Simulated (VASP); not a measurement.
All values below come from PBE GGA, VASP's PBE PAW potentials (set 64) (plane waves; VASP 6.6.1).

Input for VASP

**INCAR**
```
SYSTEM = Si slab of Si/Ti
PREC = Normal; ENCUT = 350; LREAL = Auto
LASPH = .True.; SYMPREC = 1E-4
EDIFF = 1E-6; NELM = 100; NELMIN = 4
ALGO = Normal
ISMEAR = 1; SIGMA = 0.1
GGA = PE
LWAVE = .False.; LCHARG = .False.; LORBIT = 11
LVHAR = .True.
DIPOL = 0.5 0.5 0.5
LDIPOL = .True.; IDIPOL = 3
```

File KPOINTS:
```
Automatic mesh
0
Gamma
4 4 1
0 0 0
```

**POSCAR**
```
Si slab of Si/Ti
1.0
  7.6805940000   0.0000000000   0.0000000000
 -3.8402970000   6.6515890000   0.0000000000
  0.0000000000   0.0000000000  22.0550760000
Si
24
direct
  0.3333330000   0.1666670000   0.3725590608
  0.0000000000   0.0000000000   0.3410355250
  0.1666670000   0.3333330000   0.5173461236
  0.3333330000   0.1666670000   0.4826538764
  0.0000000000   0.0000000000   0.6589644750
  0.1666670000   0.3333330000   0.6274409392
  0.3333330000   0.6666670000   0.3725590608
  0.0000000000   0.5000000000   0.3410355250
  0.1666670000   0.8333330000   0.5173461236
  0.3333330000   0.6666670000   0.4826538764
  1.0000000000   0.5000000000   0.6589644750
  0.1666670000   0.8333330000   0.6274409392
  0.8333330000   0.1666670000   0.3725590608
  0.5000000000   0.0000000000   0.3410355250
  0.6666670000   0.3333330000   0.5173461236
  0.8333330000   0.1666670000   0.4826538764
  0.5000000000   0.0000000000   0.6589644750
  0.6666670000   0.3333330000   0.6274409392
  0.8333330000   0.6666670000   0.3725590608
  0.5000000000   0.5000000000   0.3410355250
  0.6666670000   0.8333330000   0.5173461236
  0.8333330000   0.6666670000   0.4826538764
  0.5000000000   0.5000000000   0.6589644750
  0.6666670000   0.8333330000   0.6274409392
```

POTCAR, in this order: Si (PBE.64 set). Program: vasp_std. Read from the step before: WAVECAR.

Problem. What will the output report for the number of irreducible k-points (NKPTS), largest plane-wave count, number of space-group operations, FFT grid (NGX, NGY, NGZ)?

Solution. 
```yaml
number of irreducible k-points (NKPTS): 4
largest_plane_wave_count: 16774
number_of_space_group_operations: 12
FFT grid (NGX, NGY, NGZ): 36 × 36 × 108
```

The cell is a thin slab with vacuum, built from Si (diamond).
